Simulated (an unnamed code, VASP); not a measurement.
# Si24H10O (Si(100), buckled dimers): VASP beside the unnamed code

One calculation is typed for both programs; each brings its own data sets and cutoff. How far apart do they land? The structure shown is the end of the VASP relaxation below.

Main program and level: unnamed code; plane waves, with VASP 6.6.1 beside it; single point at PBE with D3(BJ) and single point at LDA.

## (1) The starting structure

The cell holds 35 atoms: 24 Si, 10 H and 1 O. Its edges and angles: a = 7.707 Å, b = 7.707 Å, c = 25.112 Å, α = 90.0°, β = 90.0°, γ = 90.0°. It derives from Si. As first built, before any earlier steps moved the atoms: six layers of Si with buckled dimers on top and H below. Vacuum lies along c.

## (2) VASP: relaxation, PBE with D3(BJ)

This run makes the geometry at which the two programs are then compared.

Lines of VASP's logs that name or quote its potential files are left out.

File INCAR:

```
SYSTEM = Si24H10O
PREC = Normal
ENCUT = 400
EDIFF = 1E-05
NELM = 120
ISMEAR = 0
SIGMA = 0.05
LREAL = Auto
ALGO = Fast
GGA = PE
IVDW = 12
LORBIT = 11
LWAVE = .FALSE.
LCHARG = .FALSE.
KPAR = 4
NCORE = 2
IBRION = 2
NSW = 70
ISIF = 2
EDIFFG = -0.05
POTIM = 0.25
MAXMIX = 40
IDIPOL = 3
LDIPOL = .TRUE.
DIPOL = 0.5 0.5 0.453
ISYM = 0
```

File POSCAR:

```
Si24H10O
1.0
    7.7074639149      0.0000000000      0.0000000000
    0.0000000000      7.7074639149      0.0000000000
    0.0000000000      0.0000000000     25.1115790000
Si H O
24 10 1
Selective dynamics
Direct
    0.0000000000      0.0000000000      0.3385995800  F F F
    0.5000000000      0.0000000000      0.3385995800  F F F
    0.0000000000      0.5000000000      0.3385995800  F F F
    0.5000000000      0.5000000000      0.3385995800  F F F
    0.2500000000      0.0000000000      0.3928574100  F F F
    0.7500000000      0.0000000000      0.3928574100  F F F
    0.2500000000      0.5000000000      0.3928574100  F F F
    0.7500000000      0.5000000000      0.3928574100  F F F
    0.2500000355      0.2489918865      0.4440446211  T T T
    0.7500000857      0.2502582506      0.4438217841  T T T
    0.2499999658      0.7481492932      0.4493623906  T T T
    0.7500000421      0.7506154233      0.4490069569  T T T
    0.9994578940      0.2507205287      0.4958402510  T T T
    0.5005422715      0.2507204322      0.4958401968  T T T
    0.9991026400      0.7479319682      0.5050674223  T T T
    0.5008973803      0.7479320232      0.5050673973  T T T
    0.0136386445      0.0103480084      0.5552786972  T T T
    0.4863612486      0.0103479948      0.5552786901  T T T
    0.9860630276      0.4854964752      0.5556036700  T T T
    0.5139370566      0.4854964428      0.5556035578  T T T
    0.2499999264      0.0799869074      0.6125599776  T T T
    0.7499999335      0.1263739924      0.5852254084  T T T
    0.2500001326      0.3835768571      0.5910635292  T T T
    0.7499999298      0.4179350450      0.6142289713  T T T
    0.0000000000      0.1430561400      0.2986670000  F F F
    0.0000000000      0.8569438600      0.2986670000  F F F
    0.5000000000      0.1430561400      0.2986670000  F F F
    0.5000000000      0.8569438600      0.2986670000  F F F
    0.0000000000      0.6430561400      0.2986670000  F F F
    0.0000000000      0.3569438600      0.2986670000  F F F
    0.5000000000      0.6430561400      0.2986670000  F F F
    0.5000000000      0.3569438600      0.2986670000  F F F
    0.2500009377      0.5419965139      0.6891834194  T T T
    0.2500004947      0.3269477153      0.6881167603  T T T
    0.2500024406      0.4367859086      0.6678508919  T T T
```

File KPOINTS:

```
Automatic mesh
0
Gamma
3 3 1
0 0 0
```

PAW data sets: Si, H and O (PBE family, release 64).

On the command line:

```
> mpirun -np 8 vasp_std
```

Numbers of over 12 decimals in the logs are rounded to 6 here.

Log:

```text
[banner, memory and clock lines left out]
running    8 mpi-ranks, on    1 nodes
[...]
LDA part: xc-table for (Slater+PW92), standard interpolation
 POSCAR, INCAR and KPOINTS ok, starting setup
[...]
entering main loop
       N       E                     dE             d eps       ncg     rms          rms(c)
DAV:   1     0.557748381856E+03    0.55775E+03   -0.32007E+04   740   0.901E+02
DAV:   2    -0.955658739503E+02   -0.65331E+03   -0.63003E+03  1024   0.193E+02
DAV:   3    -0.169712870298E+03   -0.74147E+02   -0.73477E+02   952   0.683E+01
DAV:   4    -0.172272160196E+03   -0.25593E+01   -0.25469E+01   976   0.143E+01
[...]
RMM:  21    -0.165267293032E+03   -0.16817E-04   -0.33502E-06   378   0.354E-03    0.103E-03
RMM:  22    -0.165267340659E+03   -0.47627E-04   -0.51056E-06   339   0.349E-03    0.586E-04
RMM:  23    -0.165267343687E+03   -0.30281E-05   -0.51204E-07   216   0.235E-03
   1 F= -.17158887E+03 E0= -.17158887E+03  d E =-.171589E+03
[... from here on, the cycles between the ionic steps are left out ...]
   2 F= -.17158855E+03 E0= -.17158855E+03  d E =0.315864E-03
   3 F= -.17158938E+03 E0= -.17158938E+03  d E =-.507900E-03
   4 F= -.17158963E+03 E0= -.17158963E+03  d E =-.249805E-03
 trial-energy change:   -0.000250  1 .order   -0.000257   -0.000299   -0.000215
 step:   3.1623(harm=  3.1623)  dis= 0.00466  next Energy=  -171.589907 (dE=-0.531E-03)
 reached required accuracy - stopping structural energy minimisation
```

Hardware: 8 MPI ranks of Intel Xeon Platinum 8488C (Sapphire Rapids), shared host.

OUTCAR, selected parts (step 2):

```text
 Edisp (eV)   -6.32145

 Edisp (eV)   -6.32127

  Total      -4.84017     4.66626    -5.52408     0.00000     0.77906    -0.00004
  in kB      -5.19845     5.01167    -5.93299     0.00000     0.83673    -0.00005
  external pressure =       -2.04 kB  Pullay stress =        0.00 kB

 POSITION                                       TOTAL-FORCE (eV/Angst)
 -----------------------------------------------------------------------------------
      0.00000      0.00000      8.50277        -0.013520     -0.162693     -0.318452
      3.85373      0.00000      8.50277         0.013527     -0.162692     -0.318444
      0.00000      3.85373      8.50277        -0.008495      0.147221     -0.319567
      3.85373      3.85373      8.50277         0.008501      0.147219     -0.319554
      1.92687      0.00000      9.86527         0.000001     -0.451205     -0.311033
      5.78060      0.00000      9.86527         0.000000     -0.315965     -0.373927
      1.92687      3.85373      9.86527         0.000011      0.263368     -0.340667
      5.78060      3.85373      9.86527        -0.000006      0.379823     -0.365783
      1.92687      1.91918     11.15056         0.000007      0.001670     -0.002469
      5.78060      1.92903     11.14561         0.000001      0.002988      0.011807
      1.92687      5.76700     11.28436         0.000010      0.012620      0.005693
      5.78060      5.78560     11.27577        -0.000011      0.005113      0.012851
      7.70365      1.93222     12.45167         0.008693     -0.004215      0.003002
      3.85755      1.93222     12.45167        -0.008699     -0.004220      0.003007
[...]
-----------------------------------------------------------------------------------
    total drift:                               -0.000065     -0.009274     -0.047116

  FREE ENERGIE OF THE ION-ELECTRON SYSTEM (eV)
  ---------------------------------------------------
  free  energy   TOTEN  =      -171.5896264054 eV

  energy  without entropy=     -171.5896264054  energy(sigma->0) =     -171.58962641

 reached required accuracy - stopping structural energy minimisation

[... 3 further parts left out ...]
[key lines of the parts left out:]
E-fermi :  -0.9133
```

## (3) the unnamed code: single point, PBE with D3(BJ)

The unnamed code runs on its default PAW (the set named soft_2) files.

The same cell, functional, mesh and smearing now go to the unnamed code, which takes its cutoff from its data sets.

File input.yaml:

```yaml
crystal:
  lattice:
    - [7.70746391, 0.0, 0.0]
    - [0.0, 7.70746391, 0.0]
    - [0.0, 0.0, 25.111579]
  atoms:
    - { symbol: Si, position: [0.0, 0.0, 0.33859958] }
    - { symbol: Si, position: [0.5, 0.0, 0.33859958] }
    - { symbol: Si, position: [0.0, 0.5, 0.33859958] }
    - { symbol: Si, position: [0.5, 0.5, 0.33859958] }
    - { symbol: Si, position: [0.25, 0.0, 0.39285741] }
    - { symbol: Si, position: [0.75, 0.0, 0.39285741] }
    - { symbol: Si, position: [0.25, 0.5, 0.39285741] }
    - { symbol: Si, position: [0.75, 0.5, 0.39285741] }
    - { symbol: Si, position: [0.25000003, 0.24900305, 0.44404043] }
    - { symbol: Si, position: [0.75000009, 0.25028095, 0.44384336] }
    - { symbol: Si, position: [0.24999998, 0.74823617, 0.44936883] }
    - { symbol: Si, position: [0.75000004, 0.75064932, 0.44902685] }
    - { symbol: Si, position: [0.99950498, 0.25069453, 0.49585376] }
    - { symbol: Si, position: [0.50049518, 0.25069445, 0.49585371] }
    - { symbol: Si, position: [0.99912788, 0.74798578, 0.50509903] }
    - { symbol: Si, position: [0.50087213, 0.74798583, 0.50509901] }
    - { symbol: Si, position: [0.01360457, 0.01043159, 0.55528519] }
    - { symbol: Si, position: [0.48639531, 0.01043159, 0.55528519] }
    - { symbol: Si, position: [0.98612316, 0.48542958, 0.55560902] }
    - { symbol: Si, position: [0.51387691, 0.48542952, 0.55560891] }
    - { symbol: Si, position: [0.24999993, 0.08002451, 0.61256039] }
    - { symbol: Si, position: [0.74999993, 0.12643236, 0.5852104] }
    - { symbol: Si, position: [0.25000014, 0.3836399, 0.59112031] }
    - { symbol: Si, position: [0.74999993, 0.41792427, 0.61418876] }
    - { symbol: H, position: [0.0, 0.14305614, 0.298667] }
    - { symbol: H, position: [0.0, 0.85694386, 0.298667] }
    - { symbol: H, position: [0.5, 0.14305614, 0.298667] }
    - { symbol: H, position: [0.5, 0.85694386, 0.298667] }
    - { symbol: H, position: [0.0, 0.64305614, 0.298667] }
    - { symbol: H, position: [0.0, 0.35694386, 0.298667] }
    - { symbol: H, position: [0.5, 0.64305614, 0.298667] }
    - { symbol: H, position: [0.5, 0.35694386, 0.298667] }
    - { symbol: H, position: [0.25000086, 0.5424427, 0.68919102] }
    - { symbol: H, position: [0.25000048, 0.32701854, 0.68815268] }
    - { symbol: O, position: [0.25000253, 0.43660525, 0.66780652] }
hamiltonian:
  xc: pbe
  pseudopotentials: { kind: paw }
  dispersion: d3bj
kpoints:
  mp_grid: { grid: [3, 3, 1] }
scf:
  occupations: { method: gaussian, width: 0.05 }
  n_extra_bands: 12
efield:
  axis: 3
  dipole_correction: true
  ramp_width: 0.04
output:
  forces: true
  eigenvalues: true
```

On the command line:

```
> dft run input.yaml --threads 8 --pin off --max-ram 18432MiB --backend cpu --events-out ev --progress --plain --runs-dir out
```

Log:

```text
Warning: the atoms were moved onto the symmetric positions of the space group found under crystal.symmetry.tolerance 1.0e-5 (fractional; no operation is sought that the atoms, as they stand in a round, miss by more than twice it, and no atom is moved by as much as it), and the run uses the moved positions. Before a round's move an operation carried an atom to 3.72e-5 Å from where it should land, the largest such dist [...]
scf.n_extra_bands = 12 over 56 filled bands (N_el = 112.0): the run solves 68 bands
Engine: dft, aarch64-unknown-linux-gnu
Pseudopotentials: kind: paw
Pseudopotential: Si, paw, valence charge 4, recommended cutoff 420 eV (normal), Si.paw
Pseudopotential: H, paw, valence charge 1, recommended cutoff 420 eV (normal), H.paw
Pseudopotential: O, paw, valence charge 6, recommended cutoff 420 eV (normal), O.paw
Functional definition: PBE
  parameter kappa = 0.804
  parameter beta = 0.066725
  exchange = pbe_x(kappa = kappa, mu = beta*pi^2/3)
  correlation = pbe_c(beta = beta)
Crystal: 35 atoms, lattice volume = 1491.753 Å³
Basis set: ecut = 420 eV, 29095 PW (Γ), exchange–correlation on 108×108×360 points (8 copies of the dense FFT grid, shifted against one another)
Bands: 68, of which v1, the nominal top of the filled ones, is band 56 counted from 1 (55 counted from 0)
Symmetry: 2 space group operations
Space group: Pm (ITA 6), of the structure as read, at distance tolerance 1.1e-4 Å
k-points: 4 of 9 (time reversal used)
Non-local potential: Si, projectors of the file, l = 0: 2, l = 1: 2, l = 2: 2
Non-local potential: H, projectors of the file, l = 0: 2, l = 1: 1
Non-local potential: O, projectors of the file, l = 0: 2, l = 1: 2, l = 2: 1
PAW form: soft (Blöchl's): semilocal exchange-correlation on the pseudo side does not see the compensation charge
PAW one-centre angular grid: Si, 110 points (default); XC on 64 Gauss nodes
PAW one-centre angular grid: H, 110 points (default); XC on 64 Gauss nodes
PAW one-centre angular grid: O, 110 points (default); XC on 64 Gauss nodes
Initial density: superposition of atomic densities (neutral atoms: chi_scale 0, normalization atom), corrected by the library's trained network
Initial wavefunctions: pseudopotential atomic-orbital guess
Functional: x = pbe(κ = 0.804, μ = 0.219515), c = pbe(β = 0.066725)
SCF iter   1: F=—  HF=-15985.765373 eV  |F-HF|=—  |Δ(HF+E_count)|=         —  Δρ=2.32e-3  dr2=2.86e-1  ethr=1.77e-3  p=0.207 e·Å  D=2.51e-2 V/Å  ΔV_dip=-0.63 eV  dr2_dipole=4.69e-2  V_vac-E_F(+/−)=4.00/4.63 eV  ⟨swp⟩=10.2  Hψ=1615  notcnv=0  defer=2
efield: sawtooth ramp at fractional position 0.9739 (placed from the atoms, in the widest stretch of the axis that holds none; the zero of the levels goes with the place), width 0.0400; the density the first Hamiltonian is built on has a dipole p = 0.207 e·Å; the dipole correction subtracts the counter field D = 2.51e-2 V/Å, which shifts the + side's vacuum level by -0.63 eV against the − side's; the planar-averaged density in the ramp window peaks in size at 1.6e-5 e/Å³
preconditioner: auto → Resta (q_TF=auto, 1.772 Å⁻¹)  ε∞=3.0  [insulator: Δε(μ)=0.612 eV  Ē_g=7.103 eV  σ=0.050 eV  W_gap=1.00  n_scr=130 (ndim 8)  ℏωp=10.1 eV  f_vac=0.554  D(μ)=0.00/eV (n_scr^D=0)  ε∞_Penn≈3.0  vacuum switching on, ρ_ref=3.7e-3 e/Å³]
SCF iter   2: F=—  HF=-15985.726566 eV  |F-HF|=—  |Δ(HF+E_count)|=   3.88e-2  Δρ=1.14e-3  dr2=7.78e-2  ethr=2.55e-4  p=0.393 e·Å  D=4.76e-2 V/Å  ΔV_dip=-1.20 eV  dr2_dipole=5.18e-3  V_vac-E_F(+/−)=3.78/4.98 eV  ⟨swp⟩=4.8  Hψ=639  notcnv=0  defer=29
SCF iter   3: F=—  HF=-15985.721888 eV  |F-HF|=—  |Δ(HF+E_count)|=   4.68e-3  Δρ=6.09e-4  dr2=2.06e-2  ethr=6.94e-5  p=0.367 e·Å  D=4.45e-2 V/Å  ΔV_dip=-1.12 eV  dr2_dipole=9.35e-3  V_vac-E_F(+/−)=3.69/4.81 eV  ⟨swp⟩=3.0  Hψ=365  notcnv=0  defer=29
SCF iter   4: F=—  HF=-15985.722782 eV  |F-HF|=—  |Δ(HF+E_count)|=   8.94e-4  Δρ=3.67e-4  dr2=1.55e-2  ethr=1.84e-5  p=0.450 e·Å  D=5.46e-2 V/Å  ΔV_dip=-1.37 eV  dr2_dipole=2.67e-3  V_vac-E_F(+/−)=3.54/4.91 eV  ⟨swp⟩=2.2  Hψ=351  notcnv=0  defer=29
SCF iter   5: F=—  HF=-15985.721645 eV  |F-HF|=—  |Δ(HF+E_count)|=   1.14e-3  Δρ=1.41e-4  dr2=5.40e-4  ethr=1.38e-5  p=0.447 e·Å  D=5.42e-2 V/Å  ΔV_dip=-1.36 eV  dr2_dipole=1.13e-5  V_vac-E_F(+/−)=3.53/4.89 eV  ⟨swp⟩=2.2  Hψ=339  notcnv=0  defer=28
SCF iter   6: F=—  HF=-15985.721922 eV  |F-HF|=—  |Δ(HF+E_count)|=   2.77e-4  Δρ=4.38e-5  dr2=5.95e-5  ethr=4.82e-7  p=0.449 e·Å  D=5.45e-2 V/Å  ΔV_dip=-1.37 eV  dr2_dipole=1.74e-6  V_vac-E_F(+/−)=3.52/4.89 eV  ⟨swp⟩=2.0  Hψ=464  notcnv=0  defer=28
SCF iter   7: F=—  HF=-15985.722182 eV  |F-HF|=—  |Δ(HF+E_count)|=   2.60e-4  Δρ=1.47e-5  dr2=6.18e-6  ethr=5.31e-8  p=0.450 e·Å  D=5.46e-2 V/Å  ΔV_dip=-1.37 eV  dr2_dipole=3.16e-8  V_vac-E_F(+/−)=3.52/4.89 eV  ⟨swp⟩=2.0  Hψ=468  notcnv=0  defer=28
SCF iter   8: F=—  HF=-15985.722184 eV  |F-HF|=—  |Δ(HF+E_count)|=   1.71e-6  Δρ=5.11e-6  dr2=6.82e-7  ethr=5.52e-9  p=0.450 e·Å  D=5.46e-2 V/Å  ΔV_dip=-1.37 eV  dr2_dipole=3.42e-9  V_vac-E_F(+/−)=3.52/4.89 eV  ⟨swp⟩=2.0  Hψ=468  notcnv=0  defer=28
SCF iter   9: F=-15985.722185 eV  HF=-15985.722184 eV  |F-HF|=5.00e-8  |Δ(HF+E_count)|=   2.99e-7  Δρ=1.73e-6  dr2=6.97e-8  ethr=8.93e-11  p=0.450 e·Å  D=5.46e-2 V/Å  ΔV_dip=-1.37 eV  dr2_dipole=7.83e-12  V_vac-E_F(+/−)=3.52/4.89 eV  ⟨swp⟩=18.5  Hψ=1817  notcnv=0
SCF 1 converged in 9 iterations: F = -15985.722185 eV  dr2 = 6.97e-8
  greatest PAW one-centre occupation: 0.861 electrons in one spin orbital (limit 2), on the O atom at site 34 (counted from 0), in its partial waves of l = 0
SCF converged after 9 iterations
Free energy (F): -15985.722185 eV
Harris-Foulkes:  -15985.722184 eV  (|F-HF|=5.00e-8)
Internal energy: -15985.722185 eV  (E = F + TS)
E sigma→0 (E₀):  -15985.722185 eV
Fermi energy:    -0.684117 eV
Dipole field:    D = 0.054565 V/Å  (p = 0.449831 e·Å, saw-weighted, corrected)
Work function:   Φ+ = 3.5154 eV   Φ− = 4.8856 eV
Levels:          The Fermi level and band energies are counted from a zero that moves with the ramp; work functions are not
--- Per-component energies (eV) ---
  E_band       = -679.554430
  E_kinetic    = 1272.297697
  E_local      = -32108.165483  (includes V_loc(G=0)·N_el)
  E_nonlocal   = 687.991718
  E_hartree    = 15444.559569
  E_xc         = -1481.263049
  E_vxc        = -1322.068573  (∫ρ·V_xc dr)
  E_paw        = -12470.083996  (= ΣΔE_a)
  E_vpaw       = -101.759467  (= ΣTr[D̂ρ^β])
  E_aug_tail   = -0.009482  (compensation charges beyond the density's cutoff)
  E_efield     = 0.012273  (sawtooth field / dipole correction)
  E_vefield    = 3.026689  (∫n·V_field dr)
  E_ewald      = 12675.260477
  E_disp       = -6.321908  (pairwise vdW)
  E_smearing   = -0.000000  (= −TS)
  E_closure    = 0.000000  (closes the sum)
  Σ components = -15985.722185   (vs F -15985.722185, Δ=0.00e0)
--- Forces (eV/Å), atoms counted from 1 ---
  atom   1  Si    -0.01318300    -0.16216078    -0.30968950
  atom   2  Si     0.01318300    -0.16216078    -0.30968950
  atom   3  Si    -0.00843599     0.14661784    -0.31075320
  atom   4  Si     0.00843599     0.14661784    -0.31075320
  atom   5  Si     0.00000000    -0.45367269    -0.31237189
  atom   6  Si     0.00000000    -0.31841694    -0.37535343
  atom   7  Si     0.00000000     0.26460921    -0.34237070
  atom   8  Si     0.00000000     0.38158072    -0.36753061
  atom   9  Si     0.00000000    -0.00380014    -0.00016816
  atom  10  Si     0.00000000     0.00867991     0.01304226
  atom  11  Si     0.00000000     0.02010240     0.00824605
  atom  12  Si     0.00000000     0.00423900     0.01689253
  atom  13  Si     0.00757721    -0.00370451     0.00071468
  atom  14  Si    -0.00757721    -0.00370451     0.00071468
  atom  15  Si     0.00761669     0.01460294     0.02119786
  atom  16  Si    -0.00761669     0.01460294     0.02119786
  atom  17  Si     0.00176872     0.00951758     0.00957483
  atom  18  Si    -0.00176872     0.00951758     0.00957483
  atom  19  Si     0.01120884    -0.00509458     0.00316119
  atom  20  Si    -0.01120884    -0.00509458     0.00316119
  atom  21  Si     0.00000000     0.01117254     0.00768490
  atom  22  Si     0.00000000     0.00841098    -0.01486527
  atom  23  Si     0.00000000    -0.01231499     0.01275622
  atom  24  Si     0.00000000    -0.00069146    -0.02500660
[...]
atom  28  H      0.00247969    -0.09150883     0.30016460
  atom  29  H      0.01146109     0.09308094     0.29970202
  atom  30  H     -0.00297628    -0.11057830     0.33016950
  atom  31  H     -0.01146109     0.09308094     0.29970202
  atom  32  H      0.00297628    -0.11057830     0.33016950
  atom  33  H      0.00000000    -0.10793450    -0.09316286
  atom  34  H      0.00000000     0.14569165    -0.02285127
  atom  35  O      0.00000000     0.04385225     0.14000895
  max |Σ_I F_I| component: 9.19e-5 eV/Å
--- Band table (eV) ---
  k-point 0: bands = [... 52 lower, -1.4127, -1.4007, -1.2275, -1.1376, -0.4145, 0.2703, 0.3556, 0.4848, ... 8 higher]
  k-point 1: bands = [... 52 lower, -1.3734, -1.2160, -1.1482, -1.0418, -0.3317, 0.5093, 0.7880, 0.9031, ... 8 higher]
  k-point 2: bands = [... 52 lower, -1.5062, -1.4410, -1.3356, -1.0654, 0.0097, 0.7038, 0.8147, 0.9643, ... 8 higher]
  k-point 3: bands = [... 52 lower, -1.8820, -1.8332, -1.2058, -0.9600, 0.1804, 0.8344, 1.0553, 1.2976, ... 8 higher]
```

The job ended after 18 s (8 threads of Arm Neoverse N1, shared host; peak memory 2.3 GiB).

## (4) Differences

Known differences besides the PAW data sets themselves: the cutoff is 420 eV in the unnamed code and 400 eV in VASP (PREC = Normal, projectors in real space); VASP leaves aspherical gradient terms in its spheres out (LASPH is not set), the unnamed code keeps them. Total energies have different zeros and are not compared.

Compared:

```tsv
quantity	unnamed code	VASP	difference
gap on the k mesh (eV)	0.545	0.550	-0.005
```

Forces on 10 of the 35 atoms, picked by the larger force of the two programs (eV/Å; atoms numbered as in POSCAR):

```tsv
atom	unnamed code x, y, z	VASP x, y, z
Si1	-0.013, -0.162, -0.310	-0.014, -0.163, -0.318
Si2	0.013, -0.162, -0.310	0.014, -0.163, -0.318
Si5	0.000, -0.454, -0.312	0.000, -0.451, -0.311
Si6	0.000, -0.318, -0.375	0.000, -0.316, -0.374
Si7	0.000, 0.265, -0.342	0.000, 0.263, -0.341
Si8	0.000, 0.382, -0.368	0.000, 0.380, -0.366
H25	0.007, 0.113, 0.333	0.007, 0.113, 0.339
H27	-0.007, 0.113, 0.333	-0.007, 0.113, 0.339
H30	-0.003, -0.111, 0.330	-0.003, -0.109, 0.336
H32	0.003, -0.111, 0.330	0.003, -0.109, 0.336
```

The forces differ by 21 meV/Å r.m.s., which is 14.0 % of the r.m.s. force of 0.15 eV/Å (both taken over all components, held atoms included).

## (5) What moves the difference

The difference is large enough to ask for its cause, so further runs change the set-up of one program at a time, as the table lists.

```tsv
run	r.m.s. force difference (meV/Å)
as above	21
The unnamed code's larger PAW set (cutoff 1000 eV)	25
```

The further unnamed-code run took 88 s on 8 threads of Arm Neoverse N1, shared host.

[end of part 1 of 2]

[Lines on the potential files, build, host, timing and source positions are cut from VASP's logs without a mark.]

[Logs are printed without paths, hosts, clocks, repeated set-up lines and the standing remarks that a program may print on its own settings, such as how far it seeks lower states.]

[Hosts, paths, dates, database ids (printed as entryN), source tags and the programs' standing remarks are cut or masked in the printed files.]
